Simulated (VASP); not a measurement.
Crystal: Ti2C.

```
Ti C
1.0
     3.76640    0.00000    0.00000
    -1.88320    3.26180    0.00000
     0.00000    0.00000    3.77848
Ti C
2 1
Direct
  0.33333 0.66667 0.02031
  0.66667 0.33333 0.02031
  0.00000 0.00000 0.00649
```

The cell was built by a generator and needn't be a form met in nature.

* Program: VASP 6.6.1
* Task: relaxation of cell and atoms
* Functional: PBE
* Potentials or basis: VASP PAW PBE potentials, release 64 (Ti_sv, C)
* Cutoff: 520 eV
* k mesh: 6 × 6 × 6
* Occupations: gaussian, width 0.15 eV
* Spin: no spin polarisation

At the start: pressure 12.1 GPa; volume 15.47 Å³/atom.

Question: Where does the relaxation end?

Answer: Over 10 steps the energy falls by 483.4 meV/atom and the volume is 13.12 Å³/atom (-15.2 %); space group P6/mmm (No. 191, to 0.05 Å).

The path:
| step | energy change (eV) | largest force (eV/Å) | pressure (GPa) | volume (Å³) |
| --- | --- | --- | --- | --- |
| 1 | 0.0000 | 0.0024 | 12.06 | 46.42 |
| 2 | -0.3419 | 0.1311 | -14.28 | 54.12 |
| 3 | -0.5374 | 0.1112 | -6.17 | 50.97 |
| 4 | -0.8387 | 0.0895 | -6.23 | 47.54 |
| 5 | -1.4162 | 0.0205 | 6.60 | 37.33 |
| 6 | -1.4057 | 0.0210 | 2.59 | 39.10 |
| 7 | -1.4241 | 0.0175 | 4.84 | 38.11 |
| 8 | -1.3525 | 0.0146 | -1.80 | 38.86 |
| 9 | -1.4468 | 0.0238 | 1.96 | 38.38 |
| 10 | -1.4503 | 0.0179 | -0.28 | 39.37 |

Final structure:
```
Ti C
1.0
     4.08263    0.00000    0.00000
    -2.04132    3.53566    0.00000
     0.00000    0.00000    2.72752
Ti C
2 1
Direct
  0.33333 0.66667 0.01721
  0.66667 0.33333 0.01721
  0.00000 0.00000 0.01267
```

The PBE cell relaxation behind this (3 atoms in its input) took 66 s of wall time on 2 MPI ranks of AMD EPYC 9R45 (Zen 5). The command was `mpirun -np 2 vasp_std > vasp.out`. The host was shared, so the time is rough.
